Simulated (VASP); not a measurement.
**Sb (relaxed from the black-P structure, space group Cmce): computed properties**

These are PBEsol GGA, VASP's PBE PAW potentials (set 64) (plane waves; VASP 6.6.1) values and carry that method's errors.

| Quantity | Result |
|---|---|
| space group | Cmce (64) |
| cell | a = 4.327 Å, b = 12.021 Å, c = 4.570 Å, α = 90.00°, β = 90.00°, γ = 90.00° |
| volume per atom | 29.72 Å³/atom |
| band gap (over mesh and band path) | none (metal, semimetal or under 0.01 eV) |
| Hill bulk modulus | 35.4 GPa |
| Hill shear modulus | 15.5 GPa |
| Poisson's ratio | 0.309 |
| density | 6.80 g/cm³ |
| optical Γ-point spectrum | 40i, 51, 53, 115, 134, 138, 141, 152, 153 cm⁻¹ (i: imaginary) |

```cif
data_Sb4
_chemical_formula_sum 'Sb4'
_space_group_name_H-M_alt 'P 1'
_space_group_IT_number 1
_cell_length_a 6.38810
_cell_length_b 6.38810
_cell_length_c 4.57014
_cell_angle_alpha 90.000
_cell_angle_beta 90.000
_cell_angle_gamma 140.406
loop_
_space_group_symop_operation_xyz
  'x, y, z'
loop_
_atom_site_label
_atom_site_type_symbol
_atom_site_fract_x
_atom_site_fract_y
_atom_site_fract_z
_atom_site_occupancy
Sb1 Sb 0.38100 0.61900 0.53613 1
Sb2 Sb 0.61900 0.38100 0.46387 1
Sb3 Sb 0.88100 0.11900 0.96387 1
Sb4 Sb 0.11900 0.88100 0.03613 1
```

Without a dispersion term in the relaxation, distances and binding between the weakly bound layers, chains or molecules are unreliable, and so is what depends on them. Finite-difference elastic constants of metals are sensitive to mesh and smearing; shear constants can be off by tens of GPa. Unless said otherwise, spin-orbit coupling is left out, though it shifts the bands of the heavy elements here.

The structure was generated: Sb was put into the black-P type (Cmce), which need not be its known phase. It was relaxed first, which changed the volume by -20 %. Symmetry was kept, and the imaginary mode at Γ shows that the result is a saddle point, not a minimum: a distortion that lowers the symmetry would lower the energy. The values above are for the undistorted structure.
